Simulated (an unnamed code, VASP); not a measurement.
**OsPt2 (Pt-Os-Pt stack, (111) layers): VASP beside the unnamed code**

One calculation is typed for both programs; each brings its own data sets. How far apart do they land? Of the first pair: The structure shown is the start of the unnamed-code relaxation below; VASP solves that cell, so the two are compared at the walk's first step.

Calculated with the unnamed code; plane waves, with VASP 6.6.1 beside it; PBEsol.

### 1. The starting structure

The cell holds 3 atoms: 2 Pt and 1 Os. Its edges and angles: a = 2.709 Å, b = 2.709 Å, c = 32.649 Å, α = 90.0°, β = 90.0°, γ = 120.0°. It derives from OsPt2. Vacuum lies along c. The height across the vacuum is the one that the program set for its solve, not the one typed.

### 2. The unnamed code: relaxation, PBEsol

The unnamed code runs on its PAW soft_1 files.

The two programs are compared at the cell with which this relaxation starts, whose forces are those of its first step.

The input, input.yaml:

```yaml
crystal:
  lattice:
    - [2.70946, 0.0, 0.0]
    - [-1.35473, 2.34646, 0.0]
    - [0.0, 0.0, 15.42453]
  atoms:
    - { symbol: Pt, position: [0.0, 0.0, 0.3565748] }
    - { symbol: Os, position: [0.33333333, 0.66666667, 0.5] }
    - { symbol: Pt, position: [0.66666667, 0.33333333, 0.6434252] }
  periodic: [true, true, false]
kpoints:
  mp_grid: { grid: [12, 12, 1] }
hamiltonian:
  xc: pbesol
  pseudopotentials: { kind: paw, paw: { folder: soft_1 }, xc_functional: pbe }
scf:
  occupations: { method: gaussian, width: 0.1 }
output:
  forces: true
  stress: true
  eigenvalues: true
  write_density: true
  write_potential: true
  elf: true
  volumetric_format: npy
relax:
  adjacent_minimum: "off"
  f_tol: 0.005
  max_steps: 80
  cell: { stress_2d_tol: 0.02 }
```

Command:

```bash
> dft run input.yaml --threads 4 --pin off --max-ram 12288MiB --backend cpu --events-out ev --progress --plain --runs-dir out
```

Numbers of over 12 decimals in the logs are rounded to 6 here.

The program printed:

```text
Warning: crystal.periodic: the lattice vector that does not repeat stood 0.000° off the slab's normal, 15.425 Å along it as the deck builds it. The run solves the slab on a vector along the normal, 32.649 Å long, with every atom where it was (on the deck's vector they left 11.00 Å outside them, and the widest stretch free of ions among them is 2.21 Å). A fractional position that the run reports is one of the run's ce [...]
crystal.periodic: the lattice vector that does not repeat stood 0.000° off the slab's normal, 15.425 Å along it as the deck builds it. The run solves the slab on a vector along the normal, 32.649 Å long, with every atom where it was (on the deck's vector they left 11.00 Å outside them, and the widest stretch free of ions among them is 2.21 Å). A fractional position that the run reports is one of the run's cell, which [...]
Engine: dft, x86_64-unknown-linux-gnu
Pseudopotentials: kind: paw
Pseudopotential: Pt, paw, valence charge 18, recommended cutoff 420 eV (normal), soft_1/Pt.paw
Pseudopotential: Os, paw, valence charge 16, recommended cutoff 420 eV (normal), soft_1/Os.paw
Functional definition: PBEsol
  exchange = pbesol_x
  correlation = pbesol_c
Crystal: 3 atoms, lattice volume = 207.571 Å³
Basis set: ecut = 420 eV, 4099 PW (Γ), exchange–correlation on 40×40×450 points (8 copies of the dense FFT grid, shifted against one another)
Bands: 32, of which v1, the nominal top of the filled ones, is band 26 counted from 1 (25 counted from 0)
Symmetry: 12 space group operations
Space group: P-3m1 (ITA 164), of the structure as read, at distance tolerance 5.9e-5 Å
k-points: 19 of 144
Non-local potential: Pt, projectors of the file, l = 0: 3, l = 1: 2, l = 2: 2, l = 3: 1
Non-local potential: Os, projectors of the file, l = 0: 3, l = 1: 2, l = 2: 2, l = 3: 1
PAW form: soft (Blöchl's): semilocal exchange-correlation on the pseudo side does not see the compensation charge
PAW frozen core: Pt, regenerated for the run's functional, and the local potential with it (the file was generated under x = pbe(κ = 0.804, μ = 0.219515), c = pbe(β = 0.066725))
PAW frozen core: Os, regenerated for the run's functional, and the local potential with it (the file was generated under x = pbe(κ = 0.804, μ = 0.219515), c = pbe(β = 0.066725))
PAW one-centre angular grid: Pt, 590 points (default); XC on 64 Gauss nodes
PAW one-centre angular grid: Os, 590 points (default); XC on 64 Gauss nodes
Initial density: superposition of atomic densities (neutral atoms: chi_scale 0, normalization atom)
Initial wavefunctions: pseudopotential atomic-orbital guess
Functional: x = pbesol(κ = 0.804, μ = 0.123457), c = pbesol(β = 0.046)
SCF iter   1: F=—  HF=-36023.813598 eV  |F-HF|=—  |Δ(HF+E_count)|=         —  Δρ=6.46e-2  dr2=2.62e1  ethr=3.10e-3  ⟨swp⟩=14.7  Hψ=4982  notcnv=0  defer=1
[...]
SCF iter   5: F=—  HF=-36021.342016 eV  |F-HF|=—  |Δ(HF+E_count)|=   2.78e-7  Δρ=6.16e-6  dr2=2.28e-7  ethr=8.94e-11  ⟨swp⟩=24.8  Hψ=7801  notcnv=0
SCF iter   6: F=-36021.342016 eV  HF=-36021.342016 eV  |F-HF|=5.49e-9  |Δ(HF+E_count)|=   2.65e-8  Δρ=3.55e-6  dr2=3.84e-8  ethr=8.94e-11  ⟨swp⟩=16.2  Hψ=6615  notcnv=0
SCF 5 converged in 6 iterations: F = -36021.342016 eV  dr2 = 3.84e-8
relax step   5: F+E_penalty+E_count = -36021.34201560 eV  Δ(F+E_penalty+E_count) = -2.917e-4 eV  max|allowed force component| = 1.380e-3 eV/Å  Δτ_max = 0.0059 Å  P = -0.012 N/m  Ω = 204.202 Å³  energy of the carried Pulay correction = +3.973e-4 eV  fix = [c, alpha, beta]  reactions: c -0.000 N/m  (6 SCF iters, dr2 threshold 4.65e-8 eV, accepted)
Basis set: ecut = 420 eV, 4027 PW (Γ), exchange–correlation on 36×36×450 points (8 copies of the dense FFT grid, shifted against one another)
Initial wavefunctions: pseudopotential atomic-orbital guess (no wavefunctions were taken with the density)
iter 1 solved again at ethr=5.60e-8 eV; its pass at ethr=3.10e-3 eV (dr2=2.91e-5 eV) is discarded
SCF iter   1: F=—  HF=-36021.341633 eV  |F-HF|=—  |Δ(HF+E_count)|=         —  Δρ=2.23e-5  dr2=1.94e-7  ethr=5.60e-8  ⟨swp⟩=8.2  Hψ=8387  notcnv=0
preconditioner: auto → LDOS  [metal: Δε(μ)=0.004 eV  Ē_g=7.424 eV  σ=0.100 eV  W_gap=0.03  n_scr=22 (ndim 8)  ℏωp=13.8 eV  f_vac=0.741  D(μ)=7.18/eV (n_scr^D=26)  β→1.0]
SCF iter   2: F=—  HF=-36021.341601 eV  |F-HF|=—  |Δ(HF+E_count)|=   3.12e-5  Δρ=5.15e-6  dr2=3.56e-8  ethr=3.73e-10  ⟨swp⟩=4.4  Hψ=1788  notcnv=0
SCF iter   3: F=—  HF=-36021.341601 eV  |F-HF|=—  |Δ(HF+E_count)|=   8.07e-9  Δρ=1.64e-6  dr2=6.84e-9  ethr=6.85e-11  ⟨swp⟩=3.4  Hψ=1410  notcnv=0
SCF iter   4: F=—  HF=-36021.341601 eV  |F-HF|=—  |Δ(HF+E_count)|=   2.15e-9  Δρ=4.46e-7  dr2=9.42e-10  ethr=1.32e-11  ⟨swp⟩=3.5  Hψ=1385  notcnv=0
SCF iter   5: F=—  HF=-36021.341601 eV  |F-HF|=—  |Δ(HF+E_count)|=   3.26e-9  Δρ=2.80e-7  dr2=3.30e-10  ethr=1.81e-12  ⟨swp⟩=3.5  Hψ=1428  notcnv=0
SCF iter   6: F=—  HF=-36021.341601 eV  |F-HF|=—  |Δ(HF+E_count)|=   1.34e-9  Δρ=9.30e-8  dr2=2.68e-11  ethr=1.00e-12  ⟨swp⟩=3.2  Hψ=1122  notcnv=0
SCF iter   7: F=—  HF=-36021.341601 eV  |F-HF|=—  |Δ(HF+E_count)|=  1.24e-10  Δρ=3.92e-8  dr2=2.82e-12  ethr=1.00e-12  ⟨swp⟩=16.1  Hψ=5359  notcnv=0
SCF iter   8: F=-36021.341601 eV  HF=-36021.341601 eV  |F-HF|=2.91e-11  |Δ(HF+E_count)|=  5.09e-11  Δρ=9.29e-9  dr2=1.95e-13  ethr=1.00e-12  ⟨swp⟩=8.2  Hψ=3186  notcnv=0
SCF 6 converged in 8 iterations: F = -36021.341601 eV  dr2 = 1.95e-13
relax step   6: F+E_penalty+E_count = -36021.34160134 eV  Δ(F+E_penalty+E_count) = +4.143e-4 eV  max|allowed force component| = 1.475e-3 eV/Å  Δτ_max = 0.0000 Å  P = -0.003 N/m  Ω = 204.202 Å³  fix = [c, alpha, beta]  reactions: c -0.000 N/m  stress off target by 2.65e-3 N/m on what of the cell is left free  SCF on the basis re-selected at this cell (its energy is not comparable with the rows above)  (8 SCF iters)
basis re-selected at this cell: Δ(F+E_penalty+E_count) = +4.143e-4 eV, ΔP = +0.009 N/m vs the last step (what re-selecting the basis moved, of the pressure what is left beyond the Pulay correction that the steps carried, after the strain that the cell walked since its last selection, with what the two solves' SCF thresholds leave and, on support functions, any second-order correction that the steps lacked; it is no measure of the basis error at this ecutwfc). The dense FFT grid was sized anew with the basis: this SCF ran on 18×18×225 points, the steps before it on 20×20×225, so part of this shift can come from that change (see relax.cell in the input reference). [rest of the remark cut]
WARN: The output density's exchange-correlation potential varies sharply where the density is thin. Do not read a vacuum level from v_tot or v_xc, or from such a field of the output density. On a cell that repeats whose density bears no net charge and no dipole along the vacuum's axis use v_es (v_loc + v_h of the components); under efield.dipole_correction with no amplitude use v_es + v_field, which holds any externa [...]
SCF converged after 8 iterations
Free energy (F): -36021.341601 eV
Harris-Foulkes:  -36021.341601 eV  (|F-HF|=2.91e-11)
Internal energy: -36021.305717 eV  (E = F + TS)
E sigma→0 (E₀):  -36021.323659 eV
Entropy (-TS):   -0.035884 eV (-11.961 meV/atom)
Fermi energy:    -5.646238 eV
--- Per-component energies (eV) ---
  E_band       = -1875.110486
  E_kinetic    = 1685.881927
  E_local      = -237500.893787  (includes V_loc(G=0)·N_el)
  E_nonlocal   = 614.347652
  E_hartree    = 117502.764204
  E_xc         = -693.493817
  E_vxc        = -786.233843  (∫ρ·V_xc dr)
  E_paw        = -27607.336811  (= ΣΔE_a)
  E_vpaw       = -893.743468  (= ΣTr[D̂ρ^β])
  E_aug_tail   = 0.002651  (compensation charges beyond the density's cutoff)
  E_ewald      = 109976.600203
  E_core_change = 0.822060  (= ΣΔE_core)
  E_smearing   = -0.035884  (= −TS)
  E_closure    = -0.000000  (closes the sum)
  Σ components = -36021.341601   (vs F -36021.341601, Δ=0.00e0)
--- Forces (eV/Å), atoms counted from 1 ---
  atom   1  Pt     0.00000000     0.00000000    -0.00147546
  atom   2  Os     0.00000000     0.00000000     0.00000000
  atom   3  Pt    -0.00000000    -0.00000000     0.00147546
  max |Σ_I F_I| component: 0.00e0 eV/Å
--- 2D stress c σ (N/m, compression-positive) ---
       -0.002653       0.000000      -0.000000
        0.000000      -0.002653       0.000000
       -0.000000       0.000000      -0.000000
  P = ½ c Tr σ = -0.0027 N/m
--- Band table (eV; the first three rows and the last of 19) ---
  k-point 0: bands = [... 22 lower, -8.5640, -6.8262, -6.8249, -6.8249, -6.6073, -6.6073, -5.4068, -4.5998, ... 2 higher]
  k-point 1: bands = [... 22 lower, -8.3911, -7.7832, -7.0063, -6.9953, -6.5199, -6.0148, -5.6322, -4.5941, ... 2 higher]
  k-point 2: bands = [... 22 lower, -8.4416, -8.0162, -7.6245, -7.2528, -6.2937, -6.0895, -4.6677, -4.5958, ... 2 higher]
  k-point 18: bands = [... 22 lower, -7.0419, -7.0419, -5.8943, -5.8943, -4.6068, 0.1549, 0.1549, 0.5961, ... 2 higher]
--- Relaxed structure (5 steps of the walk, 4 accepted, 1 SCFs on fresh bases) ---
  F+E_penalty+E_count = -36021.34160134 eV   max|allowed force component| = 1.475e-3 eV/Å   (the final SCF, on the basis selected at the relaxed cell)
  cell:  # Å, volume = 204.2021 Å³
    - [2.687382, 0.0, 0]
    - [-1.343691, 2.327341, 0]
    - [0, 0, 32.649065200624]
  atoms:
    - { symbol: Pt, position: [-6.981872044787056e-19, 0, 0.168006] }
    - { symbol: Os, position: [0.333333, 0.666667, 0.236217] }
    - { symbol: Pt, position: [0.666667, 0.333333, 0.304428] }
```

Run time: 12 s. Hardware: 4 threads of Intel Xeon Platinum 8559C (Emerald Rapids), shared host; peak memory 0.64 GiB.

Reading the cycles: dr2 is the Hartree energy of the density residual (eV), the measure of convergence; HF is the Harris–Foulkes estimate of the energy, which meets the free energy F at convergence.

### 3. VASP: single point, PBEsol, start cell, pair 1

The same cell, functional, mesh and smearing now go to VASP, with its own data sets.

Lines of VASP's logs that name or quote its potential files are left out.

The input, INCAR:

```
SYSTEM = OsPt2
PREC = Accurate
ENCUT = 520
EDIFF = 1E-06
NELM = 120
ISMEAR = 0
SIGMA = 0.1
LREAL = .FALSE.
ALGO = Normal
GGA = PS
NBANDS = 20
LASPH = .TRUE.
LORBIT = 11
LWAVE = .FALSE.
LCHARG = .FALSE.
ISIF = 2
LDIPOL = .TRUE.
IDIPOL = 3
DIPOL = 0.5 0.5 0.236
LVHAR = .TRUE.
GGA_COMPAT = .FALSE.
NELMDL = -8
```

The input, POSCAR:

```
OsPt2
1.0
    2.7094590000      0.0000000000      0.0000000000
   -1.3547300000      2.3464610000      0.0000000000
    0.0000000000      0.0000000000     32.6490650000
Pt Os
2 1
Direct
    0.0000000520      0.9999998579      0.1684580860
    0.6666667186      0.3333331913      0.3039759638
    0.3333333853      0.6666665246      0.2362170249
```

The input, KPOINTS:

```
Automatic mesh
0
Gamma
12 12 1
0 0 0
```

The projector-augmented-wave data sets are Pt and Os (PBE family, release 64).

Command:

```bash
> mpirun -np 1 vasp_std
```

The program printed:

```text
[banner, memory and clock lines left out]
running    1 mpi-ranks, on    1 nodes
 distrk:  each k-point on    1 cores,    1 groups
 distr:  one band on    1 cores,    1 groups

 POSCAR found type information on POSCAR PtOs
 POSCAR found :  2 types and       3 ions
|                                                                             |
|               ----> ADVICE to this user running VASP <----                  |
|                                                                             |
|     You enforced a specific xc type in the INCAR file but a different       |
|     [... a line on the potential file left out ...]
|     I HOPE YOU KNOW WHAT YOU ARE DOING!                                     |
|                                                                             |

 LDA part: xc-table for (Slater+PW92), standard interpolation
 POSCAR, INCAR and KPOINTS ok, starting setup
 FFT: planning ... GRIDC
 FFT: planning ... GRID_SOFT
 FFT: planning ... GRID
 WAVECAR not read
 entering main loop
       N       E                     dE             d eps       ncg     rms          rms(c)
DAV:   1     0.201445620622E+03    0.20145E+03   -0.10783E+04   760   0.109E+03
DAV:   2    -0.118596773502E+02   -0.21331E+03   -0.20151E+03  1092   0.257E+02
DAV:   3    -0.257236015810E+02   -0.13864E+02   -0.13150E+02   920   0.667E+01
DAV:   4    -0.261683303829E+02   -0.44473E+00   -0.43404E+00   944   0.116E+01
DAV:   5    -0.261830743728E+02   -0.14744E-01   -0.14521E-01   992   0.178E+00
DAV:   6    -0.261836457163E+02   -0.57134E-03   -0.57064E-03  1060   0.268E-01
DAV:   7    -0.261836724452E+02   -0.26729E-04   -0.26724E-04  1028   0.424E-02
DAV:   8    -0.261836740280E+02   -0.15827E-05   -0.15829E-05   836   0.741E-03    0.239E+01
DAV:   9    -0.250311205561E+02    0.11526E+01   -0.56645E+00   884   0.176E+01    0.145E+01
DAV:  10    -0.301126463311E+02   -0.50815E+01   -0.43905E+01  1068   0.439E+01    0.204E+01
DAV:  11    -0.243891067858E+02    0.57235E+01   -0.25175E+01  1016   0.344E+01    0.383E+00
DAV:  12    -0.244599653775E+02   -0.70859E-01   -0.12014E+00   916   0.731E+00    0.286E+00
DAV:  13    -0.244086979534E+02    0.51267E-01   -0.28093E-01  1008   0.404E+00    0.192E+00
DAV:  14    -0.244061077997E+02    0.25902E-02   -0.10639E-02   896   0.734E-01    0.912E-01
[...]
DAV:  18    -0.244056348751E+02   -0.36228E-05   -0.16820E-05   928   0.313E-02    0.858E-02
DAV:  19    -0.244056230093E+02    0.11866E-04   -0.55035E-05   972   0.570E-02    0.577E-03
DAV:  20    -0.244056297194E+02   -0.67101E-05   -0.42177E-06   820   0.146E-02    0.204E-02
DAV:  21    -0.244056348822E+02   -0.51628E-05   -0.10566E-06   520   0.880E-03    0.148E-02
DAV:  22    -0.244056383215E+02   -0.34393E-05   -0.25287E-07   488   0.358E-03    0.843E-03
DAV:  23    -0.244056423450E+02   -0.40235E-05   -0.40919E-07   504   0.411E-03    0.374E-03
DAV:  24    -0.244056467658E+02   -0.44208E-05   -0.61228E-07   544   0.399E-03    0.266E-03
DAV:  25    -0.244056473467E+02   -0.58089E-06   -0.57159E-08   508   0.208E-03
   1 F= -.24405647E+02 E0= -.24387300E+02  d E =-.366941E-01
```

Parts of OUTCAR (step 3):

```text
ion  position               nearest neighbor table
   1  0.000  1.000  0.168-   3 2.71   3 2.71   3 2.71
   2  0.667  0.333  0.304-   3 2.71   3 2.71   3 2.71
   3  0.333  0.667  0.236-   1 2.71   2 2.71   2 2.71   1 2.71   1 2.71   2 2.71

  LATTYP: Found a hexagonal cell.
 ALAT       =     2.7094590000
 C/A-ratio  =    12.0500310210

 Subroutine GETGRP returns: Found 12 space group operations
 (whereof  6 operations were pure point group operations)

The static configuration has the point symmetry C_3v.
 The point group associated with its full space group is D_3d.

 Found     19 irreducible k-points:

   k-points           NKPTS =     19   k-points in BZ     NKDIM =     19   number of bands    NBANDS=     20

   dimension x,y,z NGX =    20 NGY =   20 NGZ =  250
   dimension x,y,z NGXF=    40 NGYF=   40 NGZF=  500

   ENCUT  =  520.0 eV  38.22 Ry    6.18 a.u.   5.04  5.04 60.71*2*pi/ulx,y,z

   NELECT =      28.0000    total number of electrons

 k-points in reciprocal lattice and weights: Automatic mesh
   0.00000000  0.00000000  0.00000000       0.007
   0.08333333 -0.00000000  0.00000000       0.042
   0.16666667 -0.00000000  0.00000000       0.042
   0.25000000  0.00000000  0.00000000       0.042
   0.33333333 -0.00000000  0.00000000       0.042
   0.41666667 -0.00000000  0.00000000       0.042
   0.50000000  0.00000000  0.00000000       0.021
   0.08333333  0.08333333  0.00000000       0.042
   0.16666667  0.08333333  0.00000000       0.083
[...]
0.33333333  0.25000000  0.00000000       0.083
   0.33333333  0.33333333  0.00000000       0.014

 dipolmoment           0.000000      0.000000     -0.000001 electrons x Angstroem

 average (electrostatic) potential at core
       1 -76.1387       2 -76.1387       3 -54.4766

 E-fermi :  -2.1436

 k-point     1 :       0.0000    0.0000    0.0000
  band No.  band energies     occupation
    ...
     12      -3.3496      2.00000
     13      -3.3496      2.00000
     14      -3.2685      2.00000
     15      -3.1053      2.00000
     16      -3.1053      2.00000
     17      -1.8111      0.00000
     18      -1.1511      0.00000
     19      -1.1511      0.00000
     20       3.1794      0.00000

 k-point     2 :       0.0833   -0.0000    0.0000
  band No.  band energies     occupation
    ...
     13      -3.5171      2.00000
     14      -3.4554      2.00000
     15      -3.0109      2.00000
     16      -2.5025      2.00000
     17      -2.1216      0.75554
     18      -1.1409      0.00000
     19      -0.0659      0.00000
     20       3.3608      0.00000

 k-point     3 :       0.1667   -0.0000    0.0000
  band No.  band energies     occupation
    ...
     12      -4.5571      2.00000
     13      -4.0335      2.00000
     14      -3.7662      2.00000
     15      -2.7740      2.00000
     16      -2.5827      2.00000
     17      -1.1573      0.00000
     18      -1.1307      0.00000
     19       1.4135      0.00000
     20       3.8925      0.00000

  Total       -1.3852048     -1.3852056     -0.3062234      0.0000003      0.0000000      0.0000000
  in kB      -10.6919743    -10.6919804     -2.3636455      0.0000023      0.0000000      0.0000000
  external PRESSURE =      -7.9158667 kB  Pullay stress =       0.0000000 kB

  energy-cutoff  :      520.00
  volume of cell :      207.57
      direct lattice vectors                 reciprocal lattice vectors
     2.709459000  0.000000000  0.000000000     0.369077369  0.213086936  0.000000000
    -1.354730000  2.346461000  0.000000000     0.000000000  0.426173714  0.000000000
     0.000000000  0.000000000 32.649065000     0.000000000  0.000000000  0.030628748

 POSITION                                       TOTAL-FORCE (eV/Angst)
 -----------------------------------------------------------------------------------
     -1.35473      2.34646      5.50000        -0.000000      0.000000      0.060293
      1.35473      0.78215      9.92453         0.000000     -0.000000     -0.060293
     -0.00000      1.56431      7.71227        -0.000000     -0.000000      0.000000
 -----------------------------------------------------------------------------------
    total drift:                               -0.000144      0.000144     -0.000030

  FREE ENERGIE OF THE ION-ELECTRON SYSTEM (eV)
  ---------------------------------------------------
  free  energy   TOTEN  =       -24.4056473467 eV

  energy  without entropy=      -24.3689531977  energy(sigma->0) =      -24.38730027

 vacuum level on the upper side and lower side of the slab         3.461         3.461

 total charge
# of ion       s       p       d       tot
------------------------------------------
    1        0.686   0.591   8.027   9.304
    2        0.686   0.591   8.027   9.304
    3        0.623   0.678   5.995   7.296
--------------------------------------------------
tot          1.994   1.860  22.050  25.904

[... 3 further parts left out ...]
```

The PAW data sets were made with PBE, which is usual practice but a small mismatch for other functionals.

### 4. Comparison

Known differences besides the potentials themselves: the unnamed code cuts the interaction across the vacuum, VASP repeats the sheet with a dipole correction (LDIPOL); the data sets hold 52 valence electrons in the unnamed code (on its PAW soft_1 files) and 28 in VASP; the cutoff is 420 eV in the unnamed code and 520 eV in VASP; the unnamed code makes its cores anew for this functional, VASP keeps those of its PBE data sets. Total energies have different zeros and are not compared.

Forces (eV/Å; atoms numbered as in POSCAR):

```
atom       unnamed x, y, z          VASP x, y, z
 Pt1   0.000, 0.000, 0.073   0.000, 0.000, 0.060
 Pt2  0.000, 0.000, -0.073  0.000, 0.000, -0.060
 Os3   0.000, 0.000, 0.000   0.000, 0.000, 0.000
```

The forces differ by 6.1 meV/Å r.m.s., which is 21.5 % of the r.m.s. force of 0.028 eV/Å (both taken over all components). Where the cell holds vacuum, a pressure given here is an average over it and none of the material.

### 5. The unnamed code: relaxation, PBEsol

This run makes the geometry at which the two programs are then compared.

The structure compared here is the end of the unnamed-code relaxation.

This is the run of step 2 again, met here at its other cell.

[end of part 1 of 2]

[Lines on the potential files, build, host, timing and source positions are cut from VASP's logs without a mark.]

[Logs are printed without paths, hosts, clocks, repeated set-up lines and the standing remarks that a program may print on its own settings, such as how far it seeks lower states.]

[Hosts, paths, dates, database ids (printed as entryN), source tags and the programs' standing remarks are cut or masked in the printed files.]

[VASP runs that did not converge can be left out without a line of their own.]
